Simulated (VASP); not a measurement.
Calculation: PBE GGA with D3 dispersion (zero damping), VASP's PBE PAW potentials (set 64) (plane waves; VASP 6.6.1).

Input for VASP

### KPOINTS
```
kpoints
0
gamma
  7 7 7
0 0 0
```

**POSCAR**
```
HgSe
1
    0.0000000000     3.0400000000     3.0400000000
    3.0400000000     0.0000000000     3.0400000000
    3.0400000000     3.0400000000     0.0000000000
Hg Se
1 1
Direct
  0.0000000000   0.0000000000   0.0000000000
  0.2500000000   0.2500000000   0.2500000000
```

INCAR:
```
ALGO  =  Normal
EDIFF  =  1E-6
EDIFFG  =  -0.01
ENCUT  =  520
GGA  =  PE
IBRION  =  2
ISIF  =  3
ISMEAR  =  0
IVDW  =  11
LASPH  =  .True.
LCHARG  =  .False.
LMAXMIX  =  6
LREAL  =  .False.
LWAVE  =  .False.
NELM  =  100
NSW  =  60
PREC  =  Accurate
SIGMA  =  0.05
SYSTEM  =  HgSe
```

POTCAR, in this order: Hg Se (PBE.64 set). Program: vasp_std.

Output

OSZICAR:
```
       N       E                     dE             d eps       ncg     rms          rms(c)
DAV:   1     0.109633003629E+03    0.10963E+03   -0.88489E+03   528   0.125E+03
DAV:   2     0.318421645517E+00   -0.10931E+03   -0.10394E+03   565   0.277E+02
DAV:   3    -0.429132816944E+01   -0.46097E+01   -0.45847E+01   615   0.581E+01
DAV:   4    -0.431746046229E+01   -0.26132E-01   -0.26127E-01   545   0.439E+00
DAV:   5    -0.431761038756E+01   -0.14993E-03   -0.14992E-03   625   0.317E-01    0.846E+00
DAV:   6    -0.402039942658E+01    0.29721E+00   -0.62219E-01   745   0.122E+01    0.643E+00
DAV:   7    -0.400941113497E+01    0.10988E-01   -0.14063E-01   570   0.315E+00    0.275E+00
DAV:   8    -0.400854334423E+01    0.86779E-03   -0.18437E-02   550   0.199E+00    0.237E-01
DAV:   9    -0.400836028596E+01    0.18306E-03   -0.22964E-03   600   0.774E-01    0.997E-02
DAV:  10    -0.400836173226E+01   -0.14463E-05   -0.20218E-04   545   0.216E-01    0.321E-02
DAV:  11    -0.400837754613E+01   -0.15814E-04   -0.51776E-05   530   0.834E-02    0.150E-02
DAV:  12    -0.400837547443E+01    0.20717E-05   -0.13306E-05   610   0.590E-02    0.533E-03
DAV:  13    -0.400837575099E+01   -0.27655E-06   -0.14426E-06   437   0.819E-03
   1 F= -.46287329E+01 E0= -.46286205E+01  d E =-.462873E+01
       N       E                     dE             d eps       ncg     rms          rms(c)
DAV:   1    -0.463114557168E+01   -0.62277E+00   -0.11981E+01   540   0.450E+01    0.678E+00
DAV:   2    -0.414652104218E+01    0.48462E+00   -0.11117E+00   540   0.158E+01    0.244E+00
DAV:   3    -0.408646584956E+01    0.60055E-01   -0.14082E-01   560   0.415E+00    0.239E+00
DAV:   4    -0.407717882140E+01    0.92870E-02   -0.14903E-02   545   0.932E-01    0.471E-01
DAV:   5    -0.407647421592E+01    0.70461E-03   -0.22886E-03   595   0.674E-01    0.827E-02
DAV:   6    -0.407651490294E+01   -0.40687E-04   -0.34392E-04   555   0.178E-01    0.298E-02
DAV:   7    -0.407653273528E+01   -0.17832E-04   -0.18069E-05   605   0.353E-02    0.141E-02
DAV:   8    -0.407653473814E+01   -0.20029E-05   -0.16559E-06   557   0.104E-02    0.232E-03
DAV:   9    -0.407653514245E+01   -0.40430E-06   -0.26724E-07   410   0.488E-03
   2 F= -.46446417E+01 E0= -.46445293E+01  d E =-.159088E-01
       N       E                     dE             d eps       ncg     rms          rms(c)
DAV:   1    -0.410710797710E+01   -0.30573E-01   -0.87292E-01   540   0.118E+01    0.147E+00
DAV:   2    -0.406954244033E+01    0.37566E-01   -0.91331E-02   545   0.475E+00    0.509E-01
DAV:   3    -0.406556056542E+01    0.39819E-02   -0.12460E-02   540   0.117E+00    0.510E-01
DAV:   4    -0.406522864323E+01    0.33192E-03   -0.10722E-03   550   0.344E-01    0.428E-02
DAV:   5    -0.406519149286E+01    0.37150E-04   -0.37715E-04   550   0.298E-01    0.555E-02
DAV:   6    -0.406519145334E+01    0.39518E-07   -0.54618E-05   550   0.106E-01    0.863E-03
DAV:   7    -0.406519178251E+01   -0.32917E-06   -0.55424E-07   410   0.635E-03
   3 F= -.46468943E+01 E0= -.46467819E+01  d E =-.181614E-01
```

### OUTCAR
```
------------------------ aborting loop because EDIFF is reached ----------------------------------------
 Edisp (eV)   -0.58170
  FORCE on cell =-STRESS in cart. coord.  units (eV):
  Direction    XX          YY          ZZ          XY          YZ          ZX
  --------------------------------------------------------------------------------------
  Total       0.00337     0.00337     0.00337     0.00000     0.00000     0.00000
  in kB       0.09187     0.09187     0.09187     0.00000     0.00000     0.00000
  external pressure =        0.09 kB  Pullay stress =        0.00 kB
  volume of cell :       58.73
      direct lattice vectors                 reciprocal lattice vectors
     0.000000000  3.085104669  3.085104669    -0.162069056  0.162069056  0.162069056
     3.085104669  0.000000000  3.085104669     0.162069056 -0.162069056  0.162069056
     3.085104669  3.085104669  0.000000000     0.162069056  0.162069056 -0.162069056
  FREE ENERGIE OF THE ION-ELECTRON SYSTEM (eV)
  ---------------------------------------------------
  free  energy   TOTEN  =        -4.6468943356 eV

  energy  without entropy=       -4.6466694633  energy(sigma->0) =       -4.64678190

 reached required accuracy - stopping structural energy minimisation
```
(Selected blocks of OUTCAR.)

**CONTCAR**
```
HgSe
   1.00000000000000
     0.0000000000000000    3.0851046692107973    3.0851046692107973
     3.0851046692107973    0.0000000000000000    3.0851046692107973
     3.0851046692107973    3.0851046692107973    0.0000000000000000
  Hg              Se
     1     1
Direct
     0.0000000000000000    0.0000000000000000    0.0000000000000000
     0.2500000000000000    0.2500000000000000    0.2500000000000000
```

**OUTCAR**
```
 val. band max:        1.3430343225   @ k =   0.0000   0.0000   0.0000

 cond. band min:       2.0250386606   @ k =   0.1429   0.0000   0.0000


 Fermi energy:         1.3582628213

 k-point     1 :       0.0000    0.0000    0.0000
  band No.  band energies     occupation
      1     -11.8233      2.00000
      2      -5.5777      2.00000
      3      -5.5777      2.00000
      4      -5.5777      2.00000
      5      -4.9060      2.00000
      6      -4.9060      2.00000
      7       0.3510      2.00000
      8       1.3430      1.33333
      9       1.3430      1.33333
     10       1.3430      1.33333
     11       6.8854      0.00000
     12       6.8854      0.00000
     13       6.8854      0.00000

 k-point     2 :       0.1429    0.0000    0.0000
  band No.  band energies     occupation
      1     -11.7458      2.00000
      2      -5.5422      2.00000
      3      -5.5422      2.00000
      4      -5.5363      2.00000
      5      -4.9082      2.00000
      6      -4.9082      2.00000
      7      -0.6798      2.00000
      8       1.1573      2.00000
      9       1.1573      2.00000
     10       2.0250      0.00000
     11       6.5086      0.00000
     12       7.1431      0.00000
     13       7.1431      0.00000

 k-point     3 :       0.2857    0.0000    0.0000
  band No.  band energies     occupation
      1     -11.5656      2.00000
      2      -5.4708      2.00000
      3      -5.4708      2.00000
      4      -5.3297      2.00000
      5      -4.8980      2.00000
      6      -4.8980      2.00000
      7      -2.2011      2.00000
      8       0.7745      2.00000
      9       0.7745      2.00000
     10       2.4387      0.00000
     11       6.9344      0.00000
     12       7.5272      0.00000
     13       7.5272      0.00000

 k-point     4 :       0.4286    0.0000    0.0000
  band No.  band energies     occupation
      1     -11.4149      2.00000
      2      -5.4264      2.00000
      3      -5.4264      2.00000
...
```

Energy and stress use the plane-wave basis of the starting cell. Unless said otherwise, spin-orbit coupling is left out, though it shifts the bands of the heavy elements here.

The compound is HgSe in the zinc blende structure. This run relaxes it. Symmetry was kept, so distortions that lower it aren't found.
